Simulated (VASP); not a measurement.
All values below come from PBEsol GGA, VASP's PBE PAW potentials (set 64) (plane waves; VASP).

VASP ran on this input.

KPOINTS:
```
kpoints
0
G
 7 7 7
0 0 0
```

**POSCAR**
```
Ga2O3
1.0
  2.5024013243   1.4447619601   4.4887629854
 -2.5024013243   1.4447619601   4.4887629854
  0.0000000000  -2.8895239203   4.4887629854
Ga O
4 6
Direct
  0.8557457278   0.8557457278   0.8557457278
  0.1442542722   0.1442542722   0.1442542722
  0.6442542722   0.6442542722   0.6442542722
  0.3557457278   0.3557457278   0.3557457278
  0.7500000000   0.4470464411   0.0529535589
  0.2500000000   0.5529535589   0.9470464411
  0.0529535589   0.7500000000   0.4470464411
  0.9470464411   0.2500000000   0.5529535589
  0.4470464411   0.0529535589   0.7500000000
  0.5529535589   0.9470464411   0.2500000000
```

### INCAR
```
GGA  =  PS   ! PBEsol
LREAL  =  .False.
ENCUT  =  520   ! plane-wave cut-off (eV)
PREC  =  Accurate
LOPTICS  =  .True.
NELM  =  100
ALGO  =  Normal
NBANDS  =  156
LASPH  =  .True.   ! aspherical one-centre terms
NEDOS  =  1001   ! DOS grid
SIGMA  =  0.01
SYSTEM  =  Ga2O3
LWAVE  =  .False.
LMAXMIX  =  4
LCHARG  =  .False.
ISMEAR  =  0
EDIFF  =  1E-7   ! SCF stop (eV)
CSHIFT  =  0.1
```

POTCAR, in this order: Ga_d O (PBE.64 set). Program: vasp_std.

Output of the run:

OUTCAR:
```
 ion  position               nearest neighbor table
   1  0.856  0.856  0.856-   8 1.93  10 1.93   6 1.93   5 2.08   7 2.08   9 2.08   3 2.85
   2  0.144  0.144  0.144-   7 1.93   9 1.93   5 1.93   6 2.08   8 2.08  10 2.08   4 2.85
   3  0.644  0.644  0.644-   6 1.93  10 1.93   8 1.93   7 2.08   5 2.08   9 2.08   1 2.85
   4  0.356  0.356  0.356-   5 1.93   9 1.93   7 1.93   8 2.08   6 2.08  10 2.08   2 2.85
   5  0.750  0.447  0.053-   4 1.93   2 1.93   1 2.08   3 2.08
   6  0.250  0.553  0.947-   3 1.93   1 1.93   2 2.08   4 2.08
   7  0.053  0.750  0.447-   2 1.93   4 1.93   3 2.08   1 2.08
   8  0.947  0.250  0.553-   1 1.93   3 1.93   4 2.08   2 2.08
   9  0.447  0.053  0.750-   2 1.93   4 1.93   3 2.08   1 2.08
  10  0.553  0.947  0.250-   1 1.93   3 1.93   2 2.08   4 2.08
  LATTYP: Found a trigonal (rhomboedric) cell.
 ALAT       =     5.3383838986
 COS(alpha) =     0.5605349781
 Subroutine PRICEL returns:
 Original cell was already a primitive cell.
 Subroutine GETGRP returns: Found 12 space group operations
The static configuration has the point symmetry S_6 .
 The point group associated with its full space group is D_3d.
The dynamic configuration has the point symmetry S_6 .
 Subroutine INISYM returns: Found 12 space group operations
 Subroutine IBZKPT returns following result:
 Found     44 irreducible k-points:

 Following reciprocal coordinates:
...
```

OSZICAR:
```
       N       E                     dE             d eps       ncg     rms          rms(c)
DAV:   1     0.915459666154E+03    0.91546E+03   -0.23674E+04 21080   0.105E+03
DAV:   2     0.791346096257E+02   -0.83633E+03   -0.67460E+03 13728   0.292E+02
DAV:   3    -0.658031893978E+02   -0.14494E+03   -0.13988E+03 15904   0.975E+01
DAV:   4    -0.712133660959E+02   -0.54102E+01   -0.53833E+01 16088   0.186E+01
DAV:   5    -0.712760757205E+02   -0.62710E-01   -0.62695E-01 15864   0.196E+00    0.157E+01
DAV:   6    -0.638908134601E+02    0.73853E+01   -0.63327E-01 21592   0.206E+01    0.421E+00
DAV:   7    -0.639127727248E+02   -0.21959E-01   -0.16720E+00 15188   0.294E+00    0.329E+00
DAV:   8    -0.638616369719E+02    0.51136E-01   -0.23958E-01 18712   0.147E+00    0.209E+00
DAV:   9    -0.638082713759E+02    0.53366E-01   -0.30459E-02 17076   0.952E-01    0.176E-01
DAV:  10    -0.638093441047E+02   -0.10727E-02   -0.10024E-02 17048   0.272E-01    0.873E-02
DAV:  11    -0.638093190227E+02    0.25082E-04   -0.28160E-04 15620   0.923E-02    0.399E-02
DAV:  12    -0.638093062861E+02    0.12737E-04   -0.27324E-05 18912   0.152E-02    0.155E-02
DAV:  13    -0.638093049500E+02    0.13362E-05   -0.31986E-06 17268   0.729E-03    0.168E-03
DAV:  14    -0.638093048720E+02    0.77955E-07   -0.63816E-07 15528   0.212E-03
   1 F= -.63809305E+02 E0= -.63809305E+02  d E =-.406431E-53
 imaginary and real dielectric function
```

**OUTCAR**
```
------------------------ aborting loop because EDIFF is reached ----------------------------------------
  FORCE on cell =-STRESS in cart. coord.  units (eV):
  Direction    XX          YY          ZZ          XY          YZ          ZX
  --------------------------------------------------------------------------------------
  Total       -0.0150280     -0.0150280     -0.0740342     -0.0000000      0.0000000      0.0000000
  in kB       -0.2472754     -0.2472753     -1.2181806     -0.0000000      0.0000000      0.0000000
  external PRESSURE =      -0.5709104 kB  Pullay stress =       0.0000000 kB
  volume of cell :       97.37
      direct lattice vectors                 reciprocal lattice vectors
     2.502401324  1.444761960  4.488762985     0.199808078  0.115359257  0.074259509
    -2.502401324  1.444761960  4.488762985    -0.199808078  0.115359257  0.074259509
     0.000000000 -2.889523920  4.488762985     0.000000000 -0.230718515  0.074259509
 POSITION                                       TOTAL-FORCE (eV/Angst)
 -----------------------------------------------------------------------------------
      0.00000     -0.00000     11.52372         0.000000     -0.000000      0.015433
      0.00000     -0.00000      1.94257         0.000000      0.000000     -0.015433
      0.00000     -0.00000      8.67571         0.000000      0.000000     -0.015433
      0.00000     -0.00000      4.79057         0.000000     -0.000000      0.015433
      0.75811      1.57644      5.61095        -0.002836      0.004912      0.000000
     -0.75811     -1.57644      7.85534         0.002836     -0.004912      0.000000
     -1.74429     -0.13167      5.61095        -0.002836     -0.004912      0.000000
      1.74429      0.13167      7.85534         0.002836      0.004912      0.000000
      0.98618     -1.44476      5.61095         0.005672      0.000000      0.000000
     -0.98618      1.44476      7.85534        -0.005672     -0.000000      0.000000
 -----------------------------------------------------------------------------------
    total drift:                               -0.000000      0.000000     -0.000000
  FREE ENERGIE OF THE ION-ELECTRON SYSTEM (eV)
  ---------------------------------------------------
  free  energy   TOTEN  =       -63.8093048720 eV

  energy  without entropy=      -63.8093048720  energy(sigma->0) =      -63.80930487

 plasma frequency squared (from intraband transitions) (eV^2)
  --------------------------------------------------------------------------------------
       0.000       0.000       0.000
       0.000       0.000      -0.000
       0.000      -0.000       0.000

 plasma frequency squared (from interband transitions, int dw w eps(2)(w)) (eV^2)
  --------------------------------------------------------------------------------------
     671.181       0.000      -0.000       0.000       0.000       0.000
       0.000      -0.000     671.181       0.000      -0.000       0.000
       0.000      -0.000      -0.000      -0.000     668.905       0.000
```
(Selected blocks of OUTCAR.)

OUTCAR:
```
 val. band max:        4.3068784371   @ k =  -0.1429   0.1429   0.0000

 cond. band min:       6.9829030732   @ k =   0.0000   0.0000   0.0000


 Fermi energy:         4.4135151305

 k-point     1 :       0.0000    0.0000    0.0000
  band No.  band energies     occupation
      1     -14.5985      2.00000
      2     -12.5661      2.00000
      3     -12.5661      2.00000
      4     -12.5470      2.00000
      5     -12.5224      2.00000
      6     -12.5224      2.00000
      7      -8.2509      2.00000
      8      -8.2509      2.00000
      9      -8.1592      2.00000
     10      -8.1592      2.00000
     11      -8.0840      2.00000
     12      -8.0588      2.00000
     13      -8.0080      2.00000
     14      -8.0080      2.00000
     15      -7.9698      2.00000
     16      -7.9698      2.00000
     17      -7.9141      2.00000
     18      -7.9141      2.00000
     19      -7.8438      2.00000
     20      -7.8350      2.00000
     21      -7.8350      2.00000
     22      -7.8326      2.00000
     23      -7.5991      2.00000
     24      -7.5991      2.00000
     25      -6.9934      2.00000
     26      -6.9934      2.00000
     27      -2.9353      2.00000
     28      -2.2652      2.00000
     29      -0.9920      2.00000
     30      -0.9920      2.00000
     31       0.0287      2.00000
     32       0.3261      2.00000
     33       0.6940      2.00000
     34       0.6940      2.00000
     35       0.9847      2.00000
     36       3.2878      2.00000
     37       3.2878      2.00000
     38       3.7750      2.00000
     39       3.7750      2.00000
     40       3.9755      2.00000
     41       3.9928      2.00000
     42       3.9928      2.00000
     43       4.0576      2.00000
     44       4.0576      2.00000
     45       6.9829      0.00000
     46      10.8546      0.00000
     47      10.9624      0.00000
     48      13.0567      0.00000
     49      14.3022      0.00000
     50      14.3022      0.00000
     51      14.4632      0.00000
...
```

The dielectric response may not be converged in the k-mesh; for small gaps it tends to come out too large.

The structure comes from a computed database's Ga2O3 entry (R-3c); how it stands against other phases isn't given here. It was relaxed first.
